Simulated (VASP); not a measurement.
```xyz
2
Lattice="0.0000 2.1244 2.1244 2.1244 0.0000 2.1244 2.1244 2.1244 0.0000" Properties=species:S:1:pos:R:3 pbc="T T T"
Ti     0.0000     0.0000     0.0000
N      2.1244     2.1244     2.1244
```

Calculation: PBE GGA with spin-orbit coupling, VASP's PBE PAW potentials (set 64) (plane waves; VASP 6.6.1). Numerical set-up: 520 eV cut-off, 13×13×13 Γ-centred mesh, Gaussian smearing of 0.050 eV, potentials Ti_sv N.

**Question.** The job: TiN (rock salt), 2 atoms, PBE+SOC, static run, 520 eV, 13×13×13 Γ-centred mesh. Roughly how much core time does it take on a busy server core?

**Answer.** About 3 core-minutes (one run on a shared machine, a rough figure). It had 84 irreducible k-points, 24 bands, up to 1066 plane waves and 15 electronic steps.

The compound is TiN in the rock salt structure. It was relaxed first.
